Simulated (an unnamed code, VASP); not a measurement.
# Cross-check of Rh (Rh wire along [110], 14 atoms a period) between VASP and the unnamed code, part 2 of 2

Aim: how closely do two programs agree when they are given the same cell, functional and k mesh? Of the first pair: The structure shown is the start of the unnamed-code relaxation below; VASP solves that cell, so the two are compared at the walk's first step.

VASP 6.6.1 and the unnamed code.

So far: The structure; the unnamed code: relaxation, PBE.

### Step 3. VASP: single point, PBE, start cell, pair 1

Level of this step: PBE; plane waves and PAW (Rh_pv) (VASP).

The same cell, functional, mesh and smearing now go to VASP, with its own data sets.

Lines of VASP's logs that name or quote its potential files are left out.

Contents of INCAR:

```
SYSTEM = Rh
PREC = Accurate
ENCUT = 400
EDIFF = 1E-06
NELM = 120
ISMEAR = -1
SIGMA = 0.05
LREAL = .FALSE.
ALGO = Normal
GGA = PE
NBANDS = 130
LASPH = .TRUE.
LORBIT = 11
LWAVE = .FALSE.
LCHARG = .FALSE.
ISIF = 2
GGA_COMPAT = .FALSE.
KPAR = 4
```

Contents of POSCAR:

```
Rh
1.0
   14.4600000000      0.0000000000      0.0000000000
    0.0000000000     14.9250000000      0.0000000000
    0.0000000000      0.0000000000      2.7082190000
Rh
14
Direct
    0.3675656985      0.3185332663      0.0000000000
    0.3675656985      0.4999884757      0.0000000000
    0.6324343015      0.3185332663      0.0000000000
    0.6324343015      0.4999884757      0.0000000000
    0.2351313970      0.4092608710      0.5000000000
    0.2351313970      0.5907160804      0.5000000000
    0.5000000000      0.2278056616      0.5000000000
    0.5000000000      0.4092608710      0.5000000000
    0.5000000000      0.5907160804      0.5000000000
    0.5000000000      0.7721712898      0.5000000000
    0.7648686030      0.4092608710      0.5000000000
    0.7648686030      0.5907160804      0.5000000000
    0.3675656985      0.6814436851      0.0000000000
    0.6324343015      0.6814436851      0.0000000000
```

Contents of KPOINTS:

```
Automatic mesh
0
Gamma
1 1 30
0 0 0
```

PAW data sets: Rh_pv (PBE family, release 64).

Launch:

```sh
> mpirun -np 4 vasp_std
```

Numbers of over 12 decimals in the logs are rounded to 6 here.

What it wrote:

```text
[banner, memory and clock lines left out]
running    4 mpi-ranks, on    1 nodes
 distrk:  each k-point on    1 cores,    4 groups
 distr:  one band on    1 cores,    1 groups

 POSCAR found type information on POSCAR Rh
 POSCAR found :  1 types and      14 ions
 LDA part: xc-table for (Slater+PW92), standard interpolation
 POSCAR, INCAR and KPOINTS ok, starting setup
 FFT: planning ... GRIDC
 FFT: planning ... GRID_SOFT
 FFT: planning ... GRID
 WAVECAR not read
 entering main loop
       N       E                     dE             d eps       ncg     rms          rms(c)
DAV:   1     0.183213953419E+04    0.18321E+04   -0.11917E+05  5384   0.126E+03
DAV:   2    -0.357366668169E+02   -0.18679E+04   -0.18074E+04  4574   0.411E+02
DAV:   3    -0.940812343143E+02   -0.58345E+02   -0.54274E+02  4610   0.728E+01
DAV:   4    -0.953783268737E+02   -0.12971E+01   -0.12857E+01  4600   0.992E+00
DAV:   5    -0.954216385781E+02   -0.43312E-01   -0.43253E-01  5008   0.166E+00    0.283E+01
DAV:   6    -0.900993734005E+02    0.53223E+01   -0.19191E+01  4294   0.168E+01    0.118E+01
DAV:   7    -0.103808541880E+03   -0.13709E+02   -0.26333E+01  4494   0.354E+01    0.418E+01
DAV:   8    -0.915247047948E+02    0.12284E+02   -0.24087E+01  4546   0.134E+01    0.181E+01
DAV:   9    -0.894668327818E+02    0.20579E+01   -0.51331E+00  4528   0.856E+00    0.543E+00
DAV:  10    -0.896985113176E+02   -0.23168E+00   -0.16453E+00  4316   0.801E+00    0.735E+00
DAV:  11    -0.892826650260E+02    0.41585E+00   -0.72001E-01  4314   0.480E+00    0.202E+00
DAV:  12    -0.893249956010E+02   -0.42331E-01   -0.23175E-01  4434   0.295E+00    0.288E+00
DAV:  13    -0.892532116245E+02    0.71784E-01   -0.13956E-01  4470   0.241E+00    0.672E-01
DAV:  14    -0.892501113233E+02    0.31003E-02   -0.13419E-02  4404   0.709E-01    0.344E-01
[...]
DAV:  19    -0.892502552513E+02   -0.20609E-03   -0.36259E-05  3906   0.180E-02    0.116E-02
DAV:  20    -0.892504797621E+02   -0.22451E-03   -0.12628E-05  3748   0.952E-03    0.128E-02
DAV:  21    -0.892508084698E+02   -0.32871E-03   -0.40184E-05  3670   0.120E-02    0.103E-02
DAV:  22    -0.892508917590E+02   -0.83289E-04   -0.75647E-06  3402   0.635E-03    0.261E-03
DAV:  23    -0.892509373227E+02   -0.45564E-04   -0.26571E-06  2900   0.285E-03    0.131E-03
DAV:  24    -0.892509500279E+02   -0.12705E-04   -0.10342E-06  2842   0.125E-03    0.890E-04
DAV:  25    -0.892509524863E+02   -0.24584E-05   -0.23560E-07  2650   0.760E-04    0.508E-04
DAV:  26    -0.892509529903E+02   -0.50400E-06   -0.62370E-08  2494   0.470E-04
   1 F= -.89250953E+02 E0= -.89112739E+02  d E =-.276429E+00
```

OUTCAR, selected parts (step 3):

```text
ion  position               nearest neighbor table
   1  0.368  0.319  0.000-   5 2.71   7 2.71   8 2.71   5 2.71   7 2.71   8 2.71   2 2.71
   2  0.368  0.500  0.000-   5 2.71   6 2.71   8 2.71   9 2.71   5 2.71   6 2.71   8 2.71   9 2.71
                             1 2.71  13 2.71
   3  0.632  0.319  0.000-   7 2.71   8 2.71  11 2.71   7 2.71   8 2.71  11 2.71   4 2.71
   4  0.632  0.500  0.000-   8 2.71   9 2.71  11 2.71  12 2.71   8 2.71   9 2.71  11 2.71  12 2.71
                             3 2.71  14 2.71
   5  0.235  0.409  0.500-   1 2.71   2 2.71   1 2.71   2 2.71   6 2.71
   6  0.235  0.591  0.500-   2 2.71  13 2.71   2 2.71  13 2.71   5 2.71
   7  0.500  0.228  0.500-   1 2.71   3 2.71   1 2.71   3 2.71   8 2.71
   8  0.500  0.409  0.500-   1 2.71   2 2.71   3 2.71   4 2.71   1 2.71   2 2.71   3 2.71   4 2.71
                             7 2.71   9 2.71
   9  0.500  0.591  0.500-   2 2.71   4 2.71  13 2.71  14 2.71   2 2.71   4 2.71  13 2.71  14 2.71
                             8 2.71  10 2.71
  10  0.500  0.772  0.500-  13 2.71  14 2.71  13 2.71  14 2.71   9 2.71
  11  0.765  0.409  0.500-   3 2.71   4 2.71   3 2.71   4 2.71  12 2.71
  12  0.765  0.591  0.500-   4 2.71  14 2.71   4 2.71  14 2.71  11 2.71
  13  0.368  0.681  0.000-   6 2.71   9 2.71  10 2.71   6 2.71   9 2.71  10 2.71   2 2.71
  14  0.632  0.681  0.000-   9 2.71  10 2.71  12 2.71   9 2.71  10 2.71  12 2.71   4 2.71

  LATTYP: Found a simple orthorhombic cell.
 ALAT       =     2.7082190000
 B/A-ratio  =     5.3393023238
 C/A-ratio  =     5.5110018798

 Subroutine GETGRP returns: Found  8 space group operations
 (whereof  4 operations were pure point group operations)

The static configuration has the point symmetry C_2v.
 The point group associated with its full space group is D_2h.

 Found     16 irreducible k-points:

   k-points           NKPTS =     16   k-points in BZ     NKDIM =     16   number of bands    NBANDS=    130

   dimension x,y,z NGX =    96 NGY =   98 NGZ =   18
   dimension x,y,z NGXF=   192 NGYF=  196 NGZF=   36

   ENCUT  =  400.0 eV  29.40 Ry    5.42 a.u.  23.58 24.34  4.42*2*pi/ulx,y,z

   NELECT =     210.0000    total number of electrons

 k-points in reciprocal lattice and weights: Automatic mesh
   0.00000000  0.00000000  0.00000000       0.033
   0.00000000  0.00000000  0.03333333       0.067
   0.00000000  0.00000000  0.06666667       0.067
   0.00000000  0.00000000  0.10000000       0.067
   0.00000000  0.00000000  0.13333333       0.067
   0.00000000  0.00000000  0.16666667       0.067
   0.00000000  0.00000000  0.20000000       0.067
   0.00000000  0.00000000  0.23333333       0.067
   0.00000000  0.00000000  0.26666667       0.067
[...]
0.00000000  0.00000000  0.46666667       0.067
   0.00000000  0.00000000  0.50000000       0.033

 average (electrostatic) potential at core
       1 -81.5600       2 -82.0668       3 -81.5600       4 -82.0668       5 -81.2030
       6 -81.2030       7 -81.2493       8 -82.0577       9 -82.0577      10 -81.2493
      11 -81.2030      12 -81.2030      13 -81.5600      14 -81.5600

 E-fermi :   0.6871

 k-point     1 :       0.0000    0.0000    0.0000
  band No.  band energies     occupation
    ...
    104       0.4496      1.98285
    105       0.5120      1.94152
    106       0.5926      1.73725
    107       0.6783      1.08759
    108       0.7286      0.60688
    109       0.7573      0.39400
    110       0.8023      0.18140
    111       0.8027      0.18010
    112       1.0472      0.00149
    113       1.1192      0.00035
    ...

 k-point     2 :       0.0000    0.0000    0.0333
  band No.  band energies     occupation
    ...
    105       0.5460      1.88771
    106       0.5833      1.77691
    107       0.6274      1.53456
    108       0.6970      0.90095
    109       0.7120      0.75601
    110       0.8621      0.05860
    111       0.9053      0.02512
    112       1.0194      0.00259
    113       1.0422      0.00165
    114       1.0904      0.00063
    ...

 k-point     3 :       0.0000    0.0000    0.0667
  band No.  band energies     occupation
    ...
    105       0.5149      1.93814
    106       0.5434      1.89305
    107       0.6177      1.60040
    108       0.6948      0.92286
    109       0.7262      0.62741
    110       0.8380      0.09322
    111       0.9151      0.02069
    112       0.9455      0.01133
    113       0.9852      0.00514
    114       1.0383      0.00178
    ...

  Total      -15.2750883    -14.5115719    -19.5306664      0.0000000      0.0000000      0.0000000
  in kB      -41.8724042    -39.7794365    -53.5378876      0.0000000      0.0000000      0.0000000
  external PRESSURE =     -45.0632428 kB  Pullay stress =       0.0000000 kB

  energy-cutoff  :      400.00
  volume of cell :      584.48
      direct lattice vectors                 reciprocal lattice vectors
    14.460000000  0.000000000  0.000000000     0.069156293  0.000000000  0.000000000
     0.000000000 14.925000000  0.000000000     0.000000000  0.067001675  0.000000000
     0.000000000  0.000000000  2.708219000     0.000000000  0.000000000  0.369246357

 POSITION                                       TOTAL-FORCE (eV/Angst)
 -----------------------------------------------------------------------------------
      5.31500      4.75411      0.00000         0.111588      0.289006      0.000000
      5.31500      7.46233      0.00000        -0.244873     -0.000000      0.000000
      9.14500      4.75411      0.00000        -0.111588      0.289006      0.000000
      9.14500      7.46233      0.00000         0.244873     -0.000000     -0.000000
      3.40000      6.10822      1.35411         0.880963      0.152155      0.000000
      3.40000      8.81644      1.35411         0.880963     -0.152155      0.000000
      7.23000      3.40000      1.35411         0.000000      0.987695      0.000000
      7.23000      6.10822      1.35411         0.000000      0.215090      0.000000
      7.23000      8.81644      1.35411         0.000000     -0.215090      0.000000
      7.23000     11.52466      1.35411         0.000000     -0.987695      0.000000
     11.06000      6.10822      1.35411        -0.880963      0.152155      0.000000
     11.06000      8.81644      1.35411        -0.880963     -0.152155      0.000000
      5.31500     10.17055      0.00000         0.111588     -0.289006      0.000000
      9.14500     10.17055      0.00000        -0.111588     -0.289006      0.000000
 -----------------------------------------------------------------------------------
    total drift:                                0.000000      0.000001     -0.000000

  FREE ENERGIE OF THE ION-ELECTRON SYSTEM (eV)
  ---------------------------------------------------
  free  energy   TOTEN  =       -89.2509529903 eV

  energy  without entropy=      -88.9745242694  energy(sigma->0) =      -89.11273863

 total charge
# of ion       s       p       d       tot
------------------------------------------
    1        0.379   6.206   7.062  13.648
    2        0.395   6.284   7.026  13.704
    3        0.379   6.206   7.062  13.648
    4        0.395   6.284   7.026  13.704
    5        0.357   6.143   7.130  13.629
    6        0.357   6.143   7.130  13.629
    7        0.369   6.142   7.121  13.632
    8        0.395   6.283   7.036  13.714
    9        0.395   6.283   7.036  13.714
   10        0.369   6.142   7.121  13.632
   11        0.357   6.143   7.130  13.629
   12        0.357   6.143   7.130  13.629
   13        0.379   6.206   7.062  13.648
   14        0.379   6.206   7.062  13.648
--------------------------------------------------
tot          5.259  86.816  99.134 191.209

[... 3 further parts left out ...]
```

### Step 4. Comparison

Known differences besides the potentials themselves: the data sets hold 238 valence electrons in the unnamed code (on its PAW soft_1 files) and 210 in VASP; the cutoff is 420 eV in the unnamed code and 400 eV in VASP. Total energies have different zeros and are not compared.

Forces on 10 of the 14 atoms, those with the largest forces and the largest differences (eV/Å; atoms numbered as in POSCAR):

```
atom        unnamed x, y, z           VASP x, y, z
 Rh3   -0.114, 0.292, 0.000   -0.112, 0.289, 0.000
 Rh4    0.238, 0.000, 0.000    0.245, 0.000, 0.000
 Rh5    0.884, 0.149, 0.000    0.881, 0.152, 0.000
 Rh6   0.884, -0.149, 0.000   0.881, -0.152, 0.000
 Rh7    0.000, 0.991, 0.000    0.000, 0.988, 0.000
 Rh8    0.000, 0.225, 0.000    0.000, 0.215, 0.000
 Rh9   0.000, -0.225, 0.000   0.000, -0.215, 0.000
Rh10   0.000, -0.991, 0.000   0.000, -0.988, 0.000
Rh11   -0.884, 0.149, 0.000   -0.881, 0.152, 0.000
Rh12  -0.884, -0.149, 0.000  -0.881, -0.152, 0.000
```

The forces differ by 3.2 meV/Å r.m.s., which is 0.9 % of the r.m.s. force of 0.370 eV/Å (both taken over all components).

### Step 5. The unnamed code: relaxation, PBE

This run makes the geometry at which the two programs are then compared. The cell compared in this pair holds 571.04 Å³, against 584.48 Å³ for the pair before.

The structure compared here is the end of the unnamed-code relaxation.

This is the run of step 2 again, met here at its other cell.

### Step 6. VASP: single point, PBE, cell relaxed in part, pair 2

The same cell, functional, mesh and smearing now go to VASP, with its own data sets.

INCAR: that of step 3 with these lines changed.

```diff
@@ -2,3 +2,3 @@
 PREC = Accurate
-ENCUT = 400
+ENCUT = 500
 EDIFF = 1E-06
```

Contents of POSCAR:

```
Rh
1.0
   14.4600000000      0.0000000000      0.0000000000
    0.0000000000     14.9250000000      0.0000000000
    0.0000000000      0.0000000000      2.6459553815
Rh
14
Direct
    0.3690119993      0.3206621702      0.0000000000
    0.3680844769      0.4999885064      0.0000000000
    0.6309880007      0.3206621702      0.0000000000
    0.6319155231      0.4999885064      0.0000000000
    0.2412309929      0.4090841979      0.5000000000
    0.2412309929      0.5908928149      0.5000000000
    0.5000000000      0.2350679264      0.5000000000
    0.5000000000      0.4118663014      0.5000000000
    0.5000000000      0.5881107114      0.5000000000
    0.5000000000      0.7649090864      0.5000000000
    0.7587690071      0.4090841979      0.5000000000
    0.7587690071      0.5908928149      0.5000000000
    0.3690119993      0.6793148426      0.0000000000
    0.6309880007      0.6793148426      0.0000000000
```

KPOINTS is that of step 3.

Launch:

```sh
> mpirun -np 4 vasp_std
```

What it wrote:

```text
[... set-up lines as in an earlier step ...]
 entering main loop
       N       E                     dE             d eps       ncg     rms          rms(c)
DAV:   1     0.213741338447E+04    0.21374E+04   -0.13023E+05  5296   0.150E+03
DAV:   2    -0.280791243511E+02   -0.21655E+04   -0.21010E+04  4530   0.454E+02
DAV:   3    -0.945187778472E+02   -0.66440E+02   -0.62119E+02  4636   0.812E+01
DAV:   4    -0.959814891371E+02   -0.14627E+01   -0.14475E+01  4552   0.109E+01
[...]
DAV:  24    -0.897975471720E+02   -0.13036E-04   -0.10433E-06  2756   0.162E-03    0.923E-04
DAV:  25    -0.897975489614E+02   -0.17894E-05   -0.19832E-07  2636   0.784E-04    0.991E-04
DAV:  26    -0.897975492956E+02   -0.33422E-06   -0.55227E-08  2448   0.646E-04
   1 F= -.89797549E+02 E0= -.89672396E+02  d E =-.250307E+00
```

Parts of OUTCAR (step 6):

```text
  Total       -0.1950401     -0.1566183      0.1287207      0.0000000      0.0000000      0.0000000
  in kB       -0.5472292     -0.4394282      0.3611552      0.0000000      0.0000000      0.0000000
  external PRESSURE =      -0.2085007 kB  Pullay stress =       0.0000000 kB

 POSITION                                       TOTAL-FORCE (eV/Angst)
 -----------------------------------------------------------------------------------
      5.33591      4.78588      0.00000         0.003802     -0.001106      0.000000
      5.32250      7.46233      0.00000        -0.000753      0.000000      0.000000
      9.12409      4.78588      0.00000        -0.003802     -0.001106     -0.000000
      9.13750      7.46233      0.00000         0.000753      0.000000     -0.000000
      3.48820      6.10558      1.32298         0.000912     -0.003975     -0.000000
      3.48820      8.81908      1.32298         0.000912      0.003975      0.000000
      7.23000      3.50839      1.32298        -0.000000     -0.002936      0.000000
      7.23000      6.14710      1.32298        -0.000000     -0.007013      0.000000
      7.23000      8.77755      1.32298        -0.000000      0.007013      0.000000
      7.23000     11.41627      1.32298        -0.000000      0.002936      0.000000
     10.97180      6.10558      1.32298        -0.000912     -0.003975      0.000000
     10.97180      8.81908      1.32298        -0.000912      0.003975      0.000000
      5.33591     10.13877      0.00000         0.003802      0.001106      0.000000
      9.12409     10.13877      0.00000        -0.003802      0.001106      0.000000
 -----------------------------------------------------------------------------------
    total drift:                                0.000000     -0.000008     -0.000000

  FREE ENERGIE OF THE ION-ELECTRON SYSTEM (eV)
  ---------------------------------------------------
  free  energy   TOTEN  =       -89.7975492956 eV

  energy  without entropy=      -89.5472420956  energy(sigma->0) =      -89.67239570

[... 1 part as in an earlier step ...]

[... 2 further parts left out ...]
[key lines of the parts left out:]
E-fermi :   0.8263
```

### Step 7. Differences

What differs besides the data sets and the points named for the pairs above, as far as they apply: the data sets hold 238 valence electrons in the unnamed code (on its PAW soft_1 files) and 210 in VASP; the cutoff is 420 eV in the unnamed code and 500 eV in VASP; the unnamed code's pressure holds a Pulay correction, VASP's none. Total energies have different zeros and are not compared.

The two programs side by side:

```
      quantity  unnamed  VASP  difference
pressure (GPa)   -0.02  -0.02        0.00
```

The largest component of a force difference here is 9 meV/Å.

### Step 8. What came out

| Quantity | Value |
| --- | --- |
| r.m.s. force difference (single point, PBE, start cell, pair 1) | 0.87 % of the r.m.s. force |
| difference in pressure (single point, PBE, cell relaxed in part, pair 2) | 0.0036 GPa |

The r.m.s. force difference is 0.87 % of the r.m.s. force (single point, PBE, start cell, pair 1), within the 3 % picked in this series as the mark of a large difference. The data sets hold unlike numbers of valence electrons (238 in the unnamed code and 210 in VASP), so part of the differences may come from the potentials. How closely two codes agree says nothing of how well the functional describes the real material.

[Lines on the potential files, build, host, timing and source positions are cut from VASP's logs without a mark.]

[Logs are printed without paths, hosts, clocks, repeated set-up lines and the standing remarks that a program may print on its own settings, such as how far it seeks lower states.]

[Hosts, paths, dates, database ids (printed as entryN), source tags and the programs' standing remarks are cut or masked in the printed files.]

[VASP runs that did not converge can be left out without a line of their own.]
